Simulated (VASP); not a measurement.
These are r2SCAN meta-GGA, VASP's PBE PAW potentials (set 64) (plane waves; VASP) values and carry that method's errors.

VASP ran on this input.

### KPOINTS
```
Regular mesh
0
Gamma
 7 7 7
```

INCAR:
```
! general
SYSTEM  = KCl
PREC    = Accurate
ENCUT   = 520   ! plane-wave cut-off (eV)
LREAL   = .False.   ! projection in real space or not
LASPH   = .True.   ! aspherical one-centre terms

! electronic loop
EDIFF   = 1E-6
NELM    = 100   ! most electronic steps
ALGO    = Normal
LMIXTAU = .True.

! smearing
ISMEAR  = 0
SIGMA   = 0.05   ! width (eV)

! functional
METAGGA = R2SCAN

! ions
IBRION  = 2
NSW     = 60
ISIF    = 3
EDIFFG  = -0.01   ! ionic stop

! output
LWAVE   = .False.
LCHARG  = .False.
```

### POSCAR
```
KCl
1.0
  0.0000000000   3.1450000000   3.1450000000
  3.1450000000   0.0000000000   3.1450000000
  3.1450000000   3.1450000000   0.0000000000
K Cl
1 1
direct
  0.0000000000   0.0000000000   0.0000000000
  0.5000000000   0.5000000000   0.5000000000
```

POTCAR, in this order: K_sv Cl (PBE.64 set). Program: vasp_std.

Output

**OSZICAR**
```
       N       E                     dE             d eps       ncg     rms          rms(c)
DAV:   1     0.923274656371E+02    0.92327E+02   -0.74495E+03   488   0.122E+03
DAV:   2    -0.136069305811E+02   -0.10593E+03   -0.97949E+02   588   0.289E+02
DAV:   3    -0.204112348455E+02   -0.68043E+01   -0.67668E+01   628   0.658E+01
DAV:   4    -0.206932345785E+02   -0.28200E+00   -0.28154E+00   840   0.123E+01
DAV:   5    -0.206954156596E+02   -0.21811E-02   -0.21809E-02   624   0.117E+00    0.337E+00
DAV:   6    -0.165437218599E+02    0.41517E+01   -0.16025E+00   640   0.136E+01    0.306E+00
DAV:   7    -0.161668094005E+02    0.37691E+00   -0.39250E-01   840   0.764E+00    0.840E-01
DAV:   8    -0.172973135818E+02   -0.11305E+01   -0.42992E-01   532   0.602E+00    0.127E+00
DAV:   9    -0.164441492001E+02    0.85316E+00   -0.15100E-01   560   0.431E+00    0.962E-01
DAV:  10    -0.164966787400E+02   -0.52530E-01   -0.24210E-01   504   0.570E+00    0.255E-01
DAV:  11    -0.165042296950E+02   -0.75510E-02   -0.92300E-03   680   0.120E+00    0.237E-01
DAV:  12    -0.164693679661E+02    0.34862E-01   -0.18935E-02   496   0.191E+00    0.246E-01
DAV:  13    -0.164775383426E+02   -0.81704E-02   -0.14671E-02   488   0.165E+00    0.119E-01
DAV:  14    -0.165027162704E+02   -0.25178E-01   -0.56893E-03   488   0.109E+00    0.738E-02
DAV:  15    -0.165014219184E+02    0.12944E-02   -0.18428E-04   676   0.153E-01    0.991E-02
DAV:  16    -0.165064581742E+02   -0.50363E-02   -0.22649E-03   488   0.631E-01    0.472E-02
DAV:  17    -0.165064765645E+02   -0.18390E-04   -0.12360E-04   600   0.114E-01    0.253E-02
DAV:  18    -0.165064830013E+02   -0.64369E-05   -0.17467E-05   612   0.461E-02    0.140E-02
DAV:  19    -0.165065036314E+02   -0.20630E-04   -0.12264E-05   548   0.447E-02    0.107E-02
DAV:  20    -0.165065039121E+02   -0.28071E-06   -0.21014E-06   548   0.165E-02
   1 F= -.16506504E+02 E0= -.16506504E+02  d E =-.165065E+02
```

OUTCAR:
```
------------------------ aborting loop because EDIFF is reached ----------------------------------------
  FORCE on cell =-STRESS in cart. coord.  units (eV):
  Direction    XX          YY          ZZ          XY          YZ          ZX
  --------------------------------------------------------------------------------------
  Total       -0.0004816     -0.0004816     -0.0004816      0.0000000      0.0000000      0.0000000
  in kB       -0.0124029     -0.0124029     -0.0124029      0.0000000      0.0000000      0.0000000
  external PRESSURE =      -0.0124029 kB  Pullay stress =       0.0000000 kB
  volume of cell :       62.21
      direct lattice vectors                 reciprocal lattice vectors
     0.000000000  3.145000000  3.145000000    -0.158982512  0.158982512  0.158982512
     3.145000000  0.000000000  3.145000000     0.158982512 -0.158982512  0.158982512
     3.145000000  3.145000000  0.000000000     0.158982512  0.158982512 -0.158982512
  FREE ENERGIE OF THE ION-ELECTRON SYSTEM (eV)
  ---------------------------------------------------
  free  energy   TOTEN  =       -16.5065039121 eV

  energy  without entropy=      -16.5065039121  energy(sigma->0) =      -16.50650391

 reached required accuracy - stopping structural energy minimisation
```
(Selected blocks of OUTCAR.)

OUTCAR:
```
 val. band max:       -2.2586270706   @ k =   0.0000   0.0000   0.0000

 cond. band min:       3.5761168160   @ k =   0.0000   0.0000   0.0000


 Fermi energy:        -1.9574288342

 k-point     1 :       0.0000    0.0000    0.0000
  band No.  band energies     occupation
      1     -30.5242      2.00000
      2     -14.9304      2.00000
      3     -13.2155      2.00000
      4     -13.2155      2.00000
      5     -13.2155      2.00000
      6      -2.2586      2.00000
      7      -2.2586      2.00000
      8      -2.2586      2.00000
      9       3.5761      0.00000
     10       6.7758      0.00000
     11       6.7758      0.00000
     12       6.7758      0.00000

 k-point     2 :       0.1429    0.0000    0.0000
  band No.  band energies     occupation
      1     -30.5222      2.00000
      2     -14.9637      2.00000
      3     -13.2171      2.00000
      4     -13.2171      2.00000
      5     -13.1711      2.00000
      6      -2.4938      2.00000
      7      -2.3226      2.00000
      8      -2.3226      2.00000
      9       4.0561      0.00000
     10       6.5945      0.00000
     11       7.0417      0.00000
     12       7.0417      0.00000

 k-point     3 :       0.2857    0.0000    0.0000
  band No.  band energies     occupation
      1     -30.5178      2.00000
      2     -15.0334      2.00000
      3     -13.2205      2.00000
      4     -13.2205      2.00000
      5     -13.0759      2.00000
      6      -2.9482      2.00000
      7      -2.4605      2.00000
      8      -2.4605      2.00000
      9       5.0965      0.00000
     10       6.5224      0.00000
     11       7.7870      0.00000
     12       7.7870      0.00000

 k-point     4 :       0.4286    0.0000    0.0000
  band No.  band energies     occupation
      1     -30.5142      2.00000
      2     -15.0849      2.00000
      3     -13.2233      2.00000
      4     -13.2233      2.00000
      5     -13.0035      2.00000
      6      -3.2632      2.00000
...
```

The compound is KCl in the rock salt structure. The cell relaxation met its stopping criterion at the first step, so the starting cell is already relaxed at this level.
